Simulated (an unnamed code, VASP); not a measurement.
# Cross-check of B6H10N6O5 between VASP and the unnamed code, part 2 of 2

Aim: how closely do two programs agree when they are given the same cell, functional and k mesh? The cell is taken from a series of runs on this material, whose earlier steps may have relaxed, scaled, displaced or heated it; both programs get it as it stands.

VASP 6.6.1 and the unnamed code.

So far: The starting structure; VASP: single point, PBEsol; the unnamed code: single point, PBEsol.

## 4. Comparison

Known differences besides the potentials themselves: the cutoff is 420 eV in the unnamed code and 520 eV in VASP (PREC = Accurate, projectors in real space); the unnamed code makes its cores anew for this functional, VASP keeps those of its PBE data sets. Total energies have different zeros and are not compared.

Compared:

```
              quantity  unnamed  VASP  difference
gap on the k mesh (eV)   4.149  4.140      +0.009
```

Forces on 10 of the 135 atoms, those with the largest forces and the largest differences (eV/Å; atoms numbered as in POSCAR):

```
atom         unnamed x, y, z            VASP x, y, z
 H89    0.183, 0.628, -1.415    0.183, 0.578, -1.325
 H90   -0.848, -0.243, 1.156   -0.775, -0.227, 1.079
 H95    0.248, 0.235, -1.561    0.233, 0.206, -1.462
 H97   0.605, -1.277, -0.652   0.564, -1.194, -0.613
H104  -0.141, -0.039, -0.459  -0.173, -0.168, -0.481
H112   -0.049, 0.796, -0.243    0.075, 0.806, -0.197
H116    1.034, -0.119, 1.063    0.948, -0.114, 0.991
H117   -0.433, 0.330, -0.199   -0.334, 0.402, -0.151
H124    -0.411, 0.663, 1.235    -0.395, 0.612, 1.143
H130   1.350, -0.290, -0.491   1.248, -0.273, -0.463
```

The forces differ by 43 meV/Å r.m.s., which is 11.1 % of the r.m.s. force of 0.386 eV/Å (both taken over all components). A gap on the mesh is an upper bound, since the band edges may lie between its points. Where the cell holds vacuum, a pressure given here is an average over it and none of the material.

## 5. Summary of results

| Quantity | Value |
| --- | --- |
| r.m.s. force difference (single point, PBEsol) | 11 % of the r.m.s. force |

In words: The r.m.s. force difference is 11 % of the r.m.s. force (single point, PBEsol), beyond the 3 % picked in this series as the mark of a large difference. What causes the difference of the single point, PBEsol pair stays open here. Such differences can come from data sets, numerical settings and the points named under the comparisons, not from the functional's error against experiment.

Wall times of the underlying runs (SCF, PBEsol, B6H10N6O5, 135 atoms, k-mesh 1×1×1), on shared hosts:

| program | cutoff | hardware | wall time |
| --- | --- | --- | --- |
| VASP | 520 eV | 1 × NVIDIA H100 80GB HBM3 (shared with other runs) with 1 MPI rank × 3 threads of AMD EPYC 7R13 (Zen 3) | not given |
| unnamed code | 420 eV | 4 threads of Intel Xeon 6975P-C (Granite Rapids) | 9.7 s |

[Lines on the potential files, build, host, timing and source positions are cut from VASP's logs without a mark.]

[Logs are printed without paths, hosts, clocks, repeated set-up lines and the standing remarks that a program may print on its own settings, such as how far it seeks lower states.]

[Hosts, paths, dates, database ids (printed as entryN), source tags and the programs' standing remarks are cut or masked in the printed files.]

[VASP runs that did not converge can be left out without a line of their own.]
